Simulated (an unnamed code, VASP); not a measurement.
# SnO2 in two plane-wave programs, part 2 of 2

Wanted: the spread between two codes on one cell, functional and k mesh. Of the first pair: The structure shown is the start of the unnamed-code relaxation below; VASP solves that cell, so the two are compared at the walk's first step.

VASP 6.6.1 and the unnamed code.

So far: The starting structure; the unnamed code: relaxation, PBEsol; VASP: single point, PBEsol, start cell, pair 1.

## 3. VASP: single point, PBEsol, start cell, pair 1 (continued)

Level of this step: PBEsol; plane waves and PAW (Sn_d, O) (VASP).

Numbers of over 12 decimals in the logs are rounded to 6 here.

From OUTCAR (step 3):

```text
ion  position               nearest neighbor table
   1  0.333  0.667  0.500-   2 1.97   3 1.97   2 1.97   3 1.97   2 1.97   3 1.97
   2  0.667  0.333  0.539-   1 1.97   1 1.97   1 1.97
   3  0.667  0.333  0.461-   1 1.97   1 1.97   1 1.97

  LATTYP: Found a hexagonal cell.
 ALAT       =     2.6047400000
 C/A-ratio  =    12.4004699125

 Subroutine GETGRP returns: Found 12 space group operations
 (whereof 12 operations were pure point group operations)

The static configuration has the point symmetry D_3h.

 Found     12 irreducible k-points:

   k-points           NKPTS =     12   k-points in BZ     NKDIM =     12   number of bands    NBANDS=     19

   dimension x,y,z NGX =    20 NGY =   20 NGZ =  240
   dimension x,y,z NGXF=    40 NGYF=   40 NGZF=  480

   ENCUT  =  520.0 eV  38.22 Ry    6.18 a.u.   4.84  4.84 60.06*2*pi/ulx,y,z

   NELECT =      26.0000    total number of electrons

 k-points in reciprocal lattice and weights: Automatic mesh
   0.00000000  0.00000000  0.00000000       0.012
   0.11111111 -0.00000000  0.00000000       0.074
   0.22222222 -0.00000000  0.00000000       0.074
   0.33333333 -0.00000000  0.00000000       0.074
   0.44444444 -0.00000000  0.00000000       0.074
   0.11111111  0.11111111  0.00000000       0.074
   0.22222222  0.11111111  0.00000000       0.148
   0.33333333  0.11111111  0.00000000       0.148
   0.44444444  0.11111111  0.00000000       0.074
   0.22222222  0.22222222  0.00000000       0.074
   0.33333333  0.22222222  0.00000000       0.148
   0.33333333  0.33333333  0.00000000       0.025

 dipolmoment           0.000000      0.000000     -0.000000 electrons x Angstroem

 average (electrostatic) potential at core
       1-111.8689       2 -80.1448       3 -80.1448

 E-fermi :  -5.3939

 k-point     1 :       0.0000    0.0000    0.0000
  band No.  band energies     occupation
    ...
      9      -8.6791      2.00000
     10      -6.5982      2.00000
     11      -6.5982      2.00000
     12      -6.4718      2.00000
     13      -6.4718      2.00000
     14      -4.3160      0.00000
     15       2.2839      0.00000
     16       2.4299      0.00000
     17       2.7034      0.00000
     18       2.8429      0.00000
    ...

 k-point     2 :       0.1111   -0.0000    0.0000
  band No.  band energies     occupation
    ...
      9      -8.4994      2.00000
     10      -7.6643      2.00000
     11      -7.2080      2.00000
     12      -6.8421      2.00000
     13      -6.5017      2.00000
     14      -3.4846      0.00000
     15       2.7068      0.00000
     16       2.7713      0.00000
     17       3.0615      0.00000
     18       3.2377      0.00000
    ...

 k-point     3 :       0.2222   -0.0000    0.0000
  band No.  band energies     occupation
    ...
      9      -9.3757      2.00000
     10      -8.8463      2.00000
     11      -7.9645      2.00000
     12      -7.4489      2.00000
     13      -6.5772      2.00000
     14      -2.4258      0.00000
     15       3.6785      0.00000
     16       3.8067      0.00000
     17       4.1235      0.00000
     18       4.3437      0.00000
    ...

  Total       25.9663439     25.9663436      5.2183966      0.0000000     -0.0000000      0.0000000
  in kB      219.2095526    219.2095506     44.0540416      0.0000000     -0.0000000      0.0000000
  external PRESSURE =     160.8243816 kB  Pullay stress =       0.0000000 kB

  energy-cutoff  :      520.00
  volume of cell :      189.79
      direct lattice vectors                 reciprocal lattice vectors
     2.604740000  0.000000000  0.000000000     0.383915477  0.221653705  0.000000000
    -1.302370000  2.255771000  0.000000000     0.000000000  0.443307410  0.000000000
     0.000000000  0.000000000 32.300000000     0.000000000  0.000000000  0.030959752

 POSITION                                       TOTAL-FORCE (eV/Angst)
 -----------------------------------------------------------------------------------
     -0.00000      1.50385     16.15000        -0.000000     -0.000000      0.000000
      1.30237      0.75192     17.42161        -0.000000      0.000000      2.079246
      1.30237      0.75192     14.87839         0.000000     -0.000000     -2.079246
 -----------------------------------------------------------------------------------
    total drift:                               -0.000002     -0.000715     -0.000000

  FREE ENERGIE OF THE ION-ELECTRON SYSTEM (eV)
  ---------------------------------------------------
  free  energy   TOTEN  =       -14.0546998020 eV

  energy  without entropy=      -14.0546998020  energy(sigma->0) =      -14.05469980

 vacuum level on the upper side and lower side of the slab         2.632         2.632

 total charge
# of ion       s       p       d       tot
------------------------------------------
    1        1.040   1.657  10.707  13.404
    2        1.605   3.488   0.000   5.093
    3        1.605   3.488   0.000   5.093
--------------------------------------------------
tot          4.251   8.633  10.707  23.591

[... 3 further parts left out ...]
```

## 4. Comparison

Known differences besides the potentials themselves: the unnamed code cuts the interaction across the vacuum, VASP repeats the sheet with a dipole correction (LDIPOL); the cutoff is 420 eV in the unnamed code and 520 eV in VASP; the unnamed code makes its cores anew for this functional, VASP keeps those of its PBE data sets. Total energies have different zeros and are not compared.

Forces (eV/Å; atoms numbered as in POSCAR):

| atom | unnamed code x, y, z | VASP x, y, z |
| --- | --- | --- |
| Sn1 | 0.000, 0.000, 0.000 | 0.000, 0.000, 0.000 |
| O2 | 0.000, 0.000, 1.864 | 0.000, 0.000, 2.079 |
| O3 | 0.000, 0.000, -1.864 | 0.000, 0.000, -2.079 |

The forces differ by 102 meV/Å r.m.s., which is 10.4 % of the r.m.s. force of 0.980 eV/Å (both taken over all components). Where the cell holds vacuum, a pressure given here is an average over it and none of the material.

## 5. The unnamed code: relaxation, PBEsol

This run makes the geometry at which the two programs are then compared.

The structure compared here is the end of the unnamed-code relaxation.

This is the run of step 2 again, met here at its other cell.

## 6. VASP: single point, PBEsol, relaxed cell, pair 2

The same cell, functional, mesh and smearing now go to VASP, with its own data sets.

The input, INCAR:

```
SYSTEM = SnO2
PREC = Accurate
ENCUT = 520
EDIFF = 1E-06
NELM = 120
ISMEAR = -1
SIGMA = 0.02
LREAL = .FALSE.
ALGO = Normal
GGA = PS
NBANDS = 19
LORBIT = 11
LWAVE = .FALSE.
LCHARG = .FALSE.
ISIF = 2
LDIPOL = .TRUE.
IDIPOL = 3
DIPOL = 0.5 0.5 0.5
LVHAR = .TRUE.
LASPH = .TRUE.
GGA_COMPAT = .FALSE.
EFERMI = MIDGAP
NELMDL = -8
```

The input, POSCAR:

```
SnO2
1.0
    3.0633657874      0.0000000000      0.0000000000
   -1.5316828937      2.6529525930      0.0000000000
    0.0000000000      0.0000000000     32.3000000000
Sn O
1 2
Direct
    0.3333333333      0.6666666667      0.5000000000
    0.6666666667      0.3333333333      0.5378030320
    0.6666666667      0.3333333333      0.4621969680
```

The input, KPOINTS:

```
Automatic mesh
0
Gamma
9 9 1
0 0 0
```

Potentials, in the order of the species: Sn_d and O (PBE family, release 64).

Command:

```console
$ mpirun -np 1 vasp_std
```

Output:

```text
[banner, memory and clock lines left out]
running    1 mpi-ranks, on    1 nodes
[...]
[... a notice as in an earlier step ...]

 LDA part: xc-table for (Slater+PW92), standard interpolation
 POSCAR, INCAR and KPOINTS ok, starting setup
[...]
entering main loop
       N       E                     dE             d eps       ncg     rms          rms(c)
DAV:   1     0.228258038918E+03    0.22826E+03   -0.11803E+04   560   0.111E+03
DAV:   2     0.137556617232E+02   -0.21450E+03   -0.20397E+03   619   0.264E+02
DAV:   3    -0.195636592633E+02   -0.33319E+02   -0.32352E+02   587   0.125E+02
DAV:   4    -0.204367460506E+02   -0.87309E+00   -0.87251E+00   650   0.228E+01
[...]
DAV:  21    -0.178204941875E+02   -0.38181E-05   -0.58699E-08   480   0.159E-03    0.167E-04
DAV:  22    -0.178204960212E+02   -0.18336E-05   -0.21508E-08   477   0.893E-04    0.203E-04
DAV:  23    -0.178204965421E+02   -0.52088E-06   -0.70132E-09   431   0.954E-04
   1 F= -.17820497E+02 E0= -.17820497E+02  d E =-.257527E-08
```

OUTCAR, selected parts (step 6):

```text
  Total        0.2303007      0.2303007      0.1322316      0.0000000     -0.0000000      0.0000000
  in kB        1.4056426      1.4056426      0.8070767      0.0000000     -0.0000000      0.0000000
  external PRESSURE =       1.2061206 kB  Pullay stress =       0.0000000 kB

 POSITION                                       TOTAL-FORCE (eV/Angst)
 -----------------------------------------------------------------------------------
     -0.00000      1.76864     16.15000        -0.000000     -0.000000      0.000000
      1.53168      0.88432     17.37104        -0.000000      0.000000      0.079803
      1.53168      0.88432     14.92896         0.000000     -0.000000     -0.079803
 -----------------------------------------------------------------------------------
    total drift:                               -0.000000      0.000000     -0.000000

  FREE ENERGIE OF THE ION-ELECTRON SYSTEM (eV)
  ---------------------------------------------------
  free  energy   TOTEN  =       -17.8204965421 eV

  energy  without entropy=      -17.8204965395  energy(sigma->0) =      -17.82049654

[... 1 part as in an earlier step ...]

[... 2 further parts left out ...]
[key lines of the parts left out:]
E-fermi :  -6.1746
```

## 7. Differences

Both answers:

| quantity | unnamed code | VASP | difference |
| --- | --- | --- | --- |
| gap on the k mesh (eV) | 0.692 | 0.661 | +0.031 |

Forces (eV/Å; atoms numbered as in POSCAR):

| atom | unnamed code x, y, z | VASP x, y, z |
| --- | --- | --- |
| Sn1 | 0.000, 0.000, 0.000 | 0.000, 0.000, 0.000 |
| O2 | 0.000, 0.000, 0.000 | 0.000, 0.000, 0.080 |
| O3 | 0.000, 0.000, 0.000 | 0.000, 0.000, -0.080 |

The forces differ by 38 meV/Å r.m.s., where the r.m.s. force is 0.000 eV/Å in the unnamed code and 0.038 eV/Å in VASP: the atoms lie near their places of rest in the unnamed code, so a percentage would say little (all taken over all components). A gap on the mesh is an upper bound, since the band edges may lie between its points. Where the cell holds vacuum, a pressure given here is an average over it and none of the material.

## 8. Outcome

* r.m.s. force difference (single point, PBEsol, start cell, pair 1): 10 % of the r.m.s. force
* r.m.s. force difference (single point, PBEsol, relaxed cell, pair 2): 38 meV/Å

In words: The r.m.s. force difference is 10 % of the r.m.s. force (single point, PBEsol, start cell, pair 1), beyond the 3 % picked in this series as the mark of a large difference. What causes the difference of the single point, PBEsol, start cell, pair 1 pair stays open here. What causes the difference of the single point, PBEsol, relaxed cell, pair 2 pair stays open here. Such differences can come from data sets, numerical settings and the points named under the comparisons, not from the functional's error against experiment.

[Lines on the potential files, build, host, timing and source positions are cut from VASP's logs without a mark.]

[Logs are printed without paths, hosts, clocks, repeated set-up lines and the standing remarks that a program may print on its own settings, such as how far it seeks lower states.]

[Hosts, paths, dates, database ids (printed as entryN), source tags and the programs' standing remarks are cut or masked in the printed files.]

[VASP runs that did not converge can be left out without a line of their own.]
